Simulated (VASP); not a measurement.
## The (1 1 0) face of LiPd in VASP

How does the (1 1 0) face of LiPd behave as a surface? The start is a cell from a database of measured crystal structures.

Calculated with VASP 6.6.1; PBEsol; plane waves and PAW (Li, Pd).

## (1) Starting point

The cell holds 12 atoms: 6 Li and 6 Pd. Cell: a = 2.986 Å, b = 4.223 Å, c = 25.557 Å, α = 90.0°, β = 90.0°, γ = 90.0°. It derives from LiPd. The (1 1 0) slab of LiPd, cut from the database cell. Vacuum lies along c.

## (2) Surface relaxation

The free atoms relax, while those held by selective dynamics keep their cut positions.

Contents of INCAR:

```
SYSTEM = LiPd
PREC = Normal
ENCUT = 300
EDIFF = 1E-05
NELM = 120
ISMEAR = 1
SIGMA = 0.1
LREAL = .FALSE.
ALGO = Fast
GGA = PS
NBANDS = 45
LORBIT = 11
LWAVE = .FALSE.
LCHARG = .FALSE.
KPAR = 2
IBRION = 2
NSW = 40
ISIF = 2
EDIFFG = -0.03
POTIM = 0.4
MAXMIX = 40
IDIPOL = 3
LDIPOL = .TRUE.
DIPOL = 0.5 0.5 0.5
```

Contents of POSCAR:

```
LiPd
1.0
    2.9860000000      0.0000000000      0.0000000000
    0.0000000000      4.2228416972      0.0000000000
    0.0000000000      0.0000000000     25.5571042431
Li Pd
6 6
Selective dynamics
Direct
    0.0000000000      0.5000000000      0.2934604800  F F F
    0.0000000000      0.0000000000      0.3760762900  F F F
    0.0000000000      0.5000000000      0.4586921000  F F F
    0.0000000000      0.0000000000      0.5413079000  T T T
    0.0000000000      0.5000000000      0.6239237100  T T T
    0.0000000000      0.0000000000      0.7065395200  T T T
    0.5000000000      0.0000000000      0.2934604800  F F F
    0.5000000000      0.5000000000      0.3760762900  F F F
    0.5000000000      0.0000000000      0.4586921000  F F F
    0.5000000000      0.5000000000      0.5413079000  T T T
    0.5000000000      0.0000000000      0.6239237100  T T T
    0.5000000000      0.5000000000      0.7065395200  T T T
```

Contents of KPOINTS:

```
Automatic mesh
0
Gamma
7 5 1
0 0 0
```

PAW data sets: Li and Pd (PBE family, release 64).

Command:

```sh
mpirun -np 2 vasp_std
```

The program printed:

```text
[banner, memory and clock lines left out]
running    2 mpi-ranks, on    1 nodes
 distrk:  each k-point on    1 cores,    2 groups
 distr:  one band on    1 cores,    1 groups

 POSCAR found type information on POSCAR LiPd
 POSCAR found :  2 types and      12 ions
|                                                                             |
|               ----> ADVICE to this user running VASP <----                  |
|                                                                             |
|     You enforced a specific xc type in the INCAR file but a different       |
|     [... a line on the potential file left out ...]
|     I HOPE YOU KNOW WHAT YOU ARE DOING!                                     |
|                                                                             |

 LDA part: xc-table for (Slater+PW92), standard interpolation
 POSCAR, INCAR and KPOINTS ok, starting setup
 FFT: planning ... GRIDC
 FFT: planning ... GRID_SOFT
 FFT: planning ... GRID
 WAVECAR not read
 entering main loop
       N       E                     dE             d eps       ncg     rms          rms(c)
DAV:   1     0.266433188278E+03    0.26643E+03   -0.21249E+04  1112   0.797E+02
DAV:   2    -0.391270132003E+02   -0.30556E+03   -0.27951E+03  1311   0.207E+02
DAV:   3    -0.537644602005E+02   -0.14637E+02   -0.13985E+02  1220   0.438E+01
DAV:   4    -0.540868491365E+02   -0.32239E+00   -0.32139E+00  1355   0.675E+00
DAV:   5    -0.540956856731E+02   -0.88365E-02   -0.88355E-02  1395   0.109E+00    0.124E+01
RMM:   6    -0.530957380966E+02    0.99995E+00   -0.19389E+01  1080   0.180E+01    0.920E+00
RMM:   7    -0.506962117117E+02    0.23995E+01   -0.52190E+00  1082   0.923E+00    0.506E+00
RMM:   8    -0.498450170643E+02    0.85119E+00   -0.10954E+00  1086   0.453E+00    0.168E+00
RMM:   9    -0.497661087534E+02    0.78908E-01   -0.25676E-01  1085   0.187E+00    0.135E+00
RMM:  10    -0.497382258320E+02    0.27883E-01   -0.72903E-02  1086   0.994E-01    0.101E+00
RMM:  11    -0.497614797520E+02   -0.23254E-01   -0.49143E-02  1087   0.101E+00    0.826E-01
RMM:  12    -0.497167855412E+02    0.44694E-01   -0.14201E-02  1088   0.391E-01    0.494E-01
RMM:  13    -0.497039478850E+02    0.12838E-01   -0.82873E-03  1086   0.354E-01    0.176E-01
RMM:  14    -0.497040961465E+02   -0.14826E-03   -0.39544E-03  1086   0.189E-01    0.119E-01
RMM:  15    -0.497050365263E+02   -0.94038E-03   -0.20893E-03  1086   0.157E-01    0.929E-02
RMM:  16    -0.497055398941E+02   -0.50337E-03   -0.10318E-03  1089   0.112E-01    0.660E-02
RMM:  17    -0.497058935480E+02   -0.35365E-03   -0.51253E-04  1095   0.704E-02    0.389E-02
RMM:  18    -0.497063524503E+02   -0.45890E-03   -0.25350E-04  1092   0.515E-02    0.215E-02
RMM:  19    -0.497066598351E+02   -0.30738E-03   -0.22369E-04  1089   0.454E-02    0.231E-02
RMM:  20    -0.497066662369E+02   -0.64017E-05   -0.13863E-04   890   0.266E-02    0.143E-02
RMM:  21    -0.497069035343E+02   -0.23730E-03   -0.34835E-05   782   0.158E-02    0.528E-03
RMM:  22    -0.497072461303E+02   -0.34260E-03   -0.43065E-05   777   0.146E-02    0.678E-03
RMM:  23    -0.497073613295E+02   -0.11520E-03   -0.10618E-05   686   0.853E-03    0.380E-03
RMM:  24    -0.497074157932E+02   -0.54464E-04   -0.50287E-06   533   0.514E-03    0.188E-03
RMM:  25    -0.497074453922E+02   -0.29599E-04   -0.40409E-06   582   0.510E-03    0.542E-04
RMM:  26    -0.497074506070E+02   -0.52147E-05   -0.73272E-07   292   0.252E-03
   1 F= -.49707451E+02 E0= -.49705665E+02  d E =-.497075E+02
 curvature:   0.00 expect dE= 0.000E+00 dE for cont linesearch  0.000E+00
 trial: gam= 0.00000 g(F)=  0.142E-01 g(S)=  0.000E+00 ort = 0.000E+00 (trialstep = 0.100E+01)
 search vector abs. value=  0.142E-01
 bond charge predicted
       N       E                     dE             d eps       ncg     rms          rms(c)
DAV:   1    -0.497178816933E+02   -0.10436E-01   -0.29024E+00  1165   0.608E+00    0.132E-01
RMM:   2    -0.497202828945E+02   -0.24012E-02   -0.29962E-02  1086   0.852E-01    0.567E-02
RMM:   3    -0.497210441478E+02   -0.76125E-03   -0.64363E-03  1138   0.359E-01    0.559E-02
RMM:   4    -0.497210651089E+02   -0.20961E-04   -0.11841E-03  1127   0.150E-01    0.497E-02
RMM:   5    -0.497210276579E+02    0.37451E-04   -0.25645E-04  1050   0.730E-02    0.313E-02
RMM:   6    -0.497210509906E+02   -0.23333E-04   -0.19784E-04  1081   0.616E-02    0.199E-02
RMM:   7    -0.497210626169E+02   -0.11626E-04   -0.30592E-05   789   0.215E-02    0.381E-03
RMM:   8    -0.497210704036E+02   -0.77867E-05   -0.17271E-05   685   0.149E-02
   2 F= -.49721070E+02 E0= -.49719349E+02  d E =-.136198E-01
[... from here on, the cycles between the ionic steps are left out ...]
   3 F= -.49752889E+02 E0= -.49751426E+02  d E =-.454384E-01
   4 F= -.49763624E+02 E0= -.49762933E+02  d E =-.561729E-01
   5 F= -.49768912E+02 E0= -.49767864E+02  d E =-.614618E-01
   6 F= -.49784200E+02 E0= -.49783255E+02  d E =-.152878E-01
   7 F= -.49803867E+02 E0= -.49803237E+02  d E =-.349547E-01
   8 F= -.49804187E+02 E0= -.49803609E+02  d E =-.352746E-01
   9 F= -.49812002E+02 E0= -.49811456E+02  d E =-.781545E-02
  10 F= -.49814168E+02 E0= -.49813648E+02  d E =-.998097E-02
  11 F= -.49814539E+02 E0= -.49814034E+02  d E =-.103521E-01
  12 F= -.49815207E+02 E0= -.49814642E+02  d E =-.667378E-03
  13 F= -.49815417E+02 E0= -.49814794E+02  d E =-.878336E-03
  14 F= -.49815838E+02 E0= -.49815214E+02  d E =-.421003E-03
  15 F= -.49816015E+02 E0= -.49815390E+02  d E =-.597808E-03
  16 F= -.49816283E+02 E0= -.49815655E+02  d E =-.865709E-03
  17 F= -.49816466E+02 E0= -.49815837E+02  d E =-.104826E-02
 curvature:  -8.56 expect dE=-0.218E-02 dE for cont linesearch -0.146E-04
 trial: gam= 0.88473 g(F)=  0.254E-03 g(S)=  0.000E+00 ort =-0.306E-04 (trialstep = 0.305E+01)
 search vector abs. value=  0.630E-03
 bond charge predicted
       N       E                     dE             d eps       ncg     rms          rms(c)
DAV:   1    -0.498165336349E+02   -0.72750E-04   -0.53133E-01  1080   0.268E+00    0.597E-02
RMM:   2    -0.498168787117E+02   -0.34508E-03   -0.56372E-03  1085   0.387E-01    0.355E-02
RMM:   3    -0.498170259808E+02   -0.14727E-03   -0.10026E-03  1111   0.155E-01    0.332E-02
RMM:   4    -0.498170524044E+02   -0.26424E-04   -0.27602E-04  1221   0.680E-02    0.312E-02
RMM:   5    -0.498170376115E+02    0.14793E-04   -0.26212E-05   789   0.225E-02    0.227E-02
RMM:   6    -0.498170387030E+02   -0.10915E-05   -0.93245E-06   636   0.134E-02
  18 F= -.49817039E+02 E0= -.49816445E+02  d E =-.572975E-03
 trial-energy change:   -0.000573  1 .order   -0.000550   -0.000693   -0.000408
 step:   7.4251(harm=  7.4251)  dis= 0.00766  next Energy=   -49.817309 (dE=-0.844E-03)
 reached required accuracy - stopping structural energy minimisation
```

Wall time 2.2 min (2 MPI ranks of Intel Xeon 6975P-C (Granite Rapids), shared host); peak memory 0.4 GiB.

Lines that name or quote the potential files are left out of all logs, and their timing lines are given in words.

From OUTCAR (step 2):

```text
ion  position               nearest neighbor table
   1  0.000  0.500  0.293-   7 2.59   7 2.59   7 2.59   7 2.59   8 2.59   8 2.59   2 2.99   2 2.99

  LATTYP: Found a simple orthorhombic cell.
 ALAT       =     2.9860000000
 B/A-ratio  =     1.4142135624
 C/A-ratio  =     8.5589766387

 Subroutine GETGRP returns: Found  8 space group operations
 (whereof  4 operations were pure point group operations)

The static configuration has the point symmetry C_2v.
 The point group associated with its full space group is D_2h.

 Found     12 irreducible k-points:

   k-points           NKPTS =     12   k-points in BZ     NKDIM =     12   number of bands    NBANDS=     45

   dimension x,y,z NGX =    14 NGY =   18 NGZ =  108
   dimension x,y,z NGXF=    28 NGYF=   36 NGZF=  216

   ENCUT  =  300.0 eV  22.05 Ry    4.70 a.u.   4.22  5.96 36.09*2*pi/ulx,y,z

   NELECT =      66.0000    total number of electrons

 k-points in reciprocal lattice and weights: Automatic mesh
   0.00000000  0.00000000  0.00000000       0.029
   0.14285714  0.00000000  0.00000000       0.057
   0.28571429  0.00000000  0.00000000       0.057
   0.42857143  0.00000000  0.00000000       0.057
   0.00000000  0.20000000  0.00000000       0.057
   0.14285714  0.20000000  0.00000000       0.114
   0.28571429  0.20000000  0.00000000       0.114
   0.42857143  0.20000000  0.00000000       0.114
   0.00000000  0.40000000  0.00000000       0.057
   0.14285714  0.40000000  0.00000000       0.114
   0.28571429  0.40000000  0.00000000       0.114
   0.42857143  0.40000000  0.00000000       0.114

 dipolmoment           0.000000      0.000000     -0.026530 electrons x Angstroem

 average (electrostatic) potential at core
       1 -28.4998       2 -27.6942       3 -27.6644       4 -27.6796       5 -27.6319
       6 -28.7320       7 -78.4872       8 -78.7084       9 -78.7374      10 -78.7508
      11 -78.6980      12 -78.5490

 E-fermi :   0.8278

 k-point     1 :       0.0000    0.0000    0.0000
  band No.  band energies     occupation
    ...
     31      -0.0303      2.00000
     32       0.0331      2.00000
     33       0.0743      2.00000
     34       0.4019      2.00000
     35       0.4680      2.00000
     36       1.5205     -0.00000
     37       2.1805     -0.00000
     38       2.5250     -0.00000
     39       3.5514      0.00000
     40       4.6167      0.00000
    ...

 k-point     2 :       0.1429    0.0000    0.0000
  band No.  band energies     occupation
    ...
     30      -0.1782      2.00000
     31      -0.1090      2.00000
     32      -0.0104      2.00000
     33       0.0286      2.00000
     34       0.5437      2.00044
     35       0.8706      0.34413
     36       2.0801     -0.00000
     37       2.9064      0.00000
     38       3.3643      0.00000
     39       4.2783      0.00000
    ...

 k-point     3 :       0.2857    0.0000    0.0000
  band No.  band energies     occupation
    ...
     30      -0.1366      2.00000
     31       0.0644      2.00000
     32       0.0920      2.00000
     33       0.4601      2.00000
     34       0.6193      2.01204
     35       1.8018     -0.00000
     36       3.2598      0.00000
     37       4.4108      0.00000
     38       5.1320      0.00000
     39       5.5650      0.00000
    ...

  Total       -3.9268084     -2.9022801     -1.8406255      0.0000000      0.0000000      0.0000000
  in kB      -19.5228871    -14.4292468     -9.1510256      0.0000000      0.0000000      0.0000000
  external PRESSURE =     -14.3677198 kB  Pullay stress =       0.0000000 kB

  energy-cutoff  :      300.00
  volume of cell :      322.26
      direct lattice vectors                 reciprocal lattice vectors
     2.986000000  0.000000000  0.000000000     0.334896182  0.000000000  0.000000000
     0.000000000  4.222841697  0.000000000     0.000000000  0.236807361  0.000000000
     0.000000000  0.000000000 25.557104243     0.000000000  0.000000000  0.039128064

 POSITION                                       TOTAL-FORCE (eV/Angst)
 -----------------------------------------------------------------------------------
      0.00000      2.11142      7.50000         0.000000      0.000000     -0.189223
      0.00000      0.00000      9.61142         0.000000      0.000000     -0.058062
      0.00000      2.11142     11.72284         0.000000      0.000000     -0.152334
      0.00000      0.00000     13.81803         0.000000      0.000000      0.007698
      0.00000      2.11142     15.77340         0.000000      0.000000     -0.017789
      0.00000      0.00000     18.16041         0.000000      0.000000      0.004477
      1.49300      0.00000      7.50000         0.000000      0.000000      0.574705
      1.49300      2.11142      9.61142         0.000000      0.000000     -0.056874
      1.49300      0.00000     11.72284         0.000000      0.000000     -0.088020
      1.49300      2.11142     13.75067         0.000000      0.000000      0.026608
      1.49300      0.00000     15.93302         0.000000      0.000000     -0.021636
      1.49300      2.11142     17.74875         0.000000      0.000000     -0.029551
 -----------------------------------------------------------------------------------
    total drift:                                0.000000      0.000000      0.008071

  FREE ENERGIE OF THE ION-ELECTRON SYSTEM (eV)
  ---------------------------------------------------
  free  energy   TOTEN  =       -49.8170387030 eV

  energy  without entropy=      -49.8152581615  energy(sigma->0) =      -49.81644519

 reached required accuracy - stopping structural energy minimisation

 vacuum level on the upper side and lower side of the slab         4.380         4.840

 total charge
# of ion       s       p       d       tot
------------------------------------------
    1        0.131   0.178   0.000   0.309
    2        0.146   0.224   0.000   0.370
    3        0.154   0.231   0.000   0.385
    4        0.152   0.226   0.000   0.377
    5        0.157   0.246   0.000   0.403
    6        0.123   0.157   0.000   0.280
    7        0.476   0.168   8.661   9.305
    8        0.462   0.278   8.614   9.354
    9        0.477   0.289   8.599   9.364
   10        0.487   0.287   8.615   9.388
   11        0.466   0.300   8.603   9.369
   12        0.495   0.211   8.657   9.363
--------------------------------------------------
tot          3.725   2.794  51.748  58.267

[... 3 further parts left out ...]
```

The PAW data sets were made with PBE, which is usual practice but a small mismatch for other functionals. The run keeps the 4 symmetry operations of its start, so it cannot find a distortion of lower symmetry.

Step by step:

```csv
step,energy less that of the first step (eV),largest force (eV/Å)
1,0.0000,0.5675
2,-0.0136,0.5079
3,-0.0454,0.3100
4,-0.0562,0.5949
5,-0.0615,0.3957
6,-0.0767,0.3096
7,-0.0964,0.2337
8,-0.0967,0.2734
9,-0.1046,0.1256
10,-0.1067,0.0587
11,-0.1071,0.0464
12,-0.1078,0.0415
13,-0.1080,0.0623
14,-0.1084,0.0406
15,-0.1086,0.0431
16,-0.1088,0.0393
17,-0.1090,0.0636
18,-0.1096,0.0295
```

The atoms that moved most (Å):

```csv
atom,dx,dy,dz,length
Pd12,0.000,0.000,-0.308,0.308
Li5,0.000,0.000,-0.172,0.172
Li6,0.000,0.000,0.103,0.103
Pd10,0.000,0.000,-0.084,0.084
Li4,0.000,0.000,-0.016,0.016
Pd11,0.000,0.000,-0.013,0.013
```

The relaxed structure:

```
Li Pd
1.0
     2.98600    0.00000    0.00000
     0.00000    4.22284    0.00000
     0.00000    0.00000   25.55710
Li Pd
6 6
Direct
  0.00000 0.50000 0.29346
  0.00000 0.00000 0.37608
  0.00000 0.50000 0.45869
  0.00000 0.00000 0.54067
  0.00000 0.50000 0.61718
  0.00000 0.00000 0.71058
  0.50000 0.00000 0.29346
  0.50000 0.50000 0.37608
  0.50000 0.00000 0.45869
  0.50000 0.50000 0.53804
  0.50000 0.00000 0.62343
  0.50000 0.50000 0.69447
```

Numbers from this step:

| Quantity | Value |
| --- | --- |
| electronic cycles | 145 |
| electrons | 66 |
| free energy (TOTEN) | -49.82 eV |
| energy at zero smearing | -49.82 eV |
| Fermi energy | 0.8278 eV |
| labelled metallic, from the levels on this mesh | yes |
| dipole moment | 0, 0, -0.02653 e·Å |

The run ended after 18 ionic steps, 0.110 eV below its first step, once the forces on the free atoms met EDIFFG = -0.03.

Only the dipole across the slab is computed (IDIPOL = 3); zeros along the plane are no results.

VASP counts the dipole in electrons times Å, so a positive number points the physical dipole along −c.

(Part 1 of 4 ends here.)

[Lines on the potential files, build, host, timing and source positions are cut from VASP's logs without a mark.]

[Logs are printed without paths, hosts, clocks, repeated set-up lines and the standing remarks that a program may print on its own settings, such as how far it seeks lower states.]

[Hosts, paths, dates, database ids (printed as entryN), source tags and the programs' standing remarks are cut or masked in the printed files.]

[In band tables of VASP the shares of atoms and orbitals are scaled to a sum of 1 inside the atoms' spheres.]

[Runs that stopped without an error message from VASP are left out.]
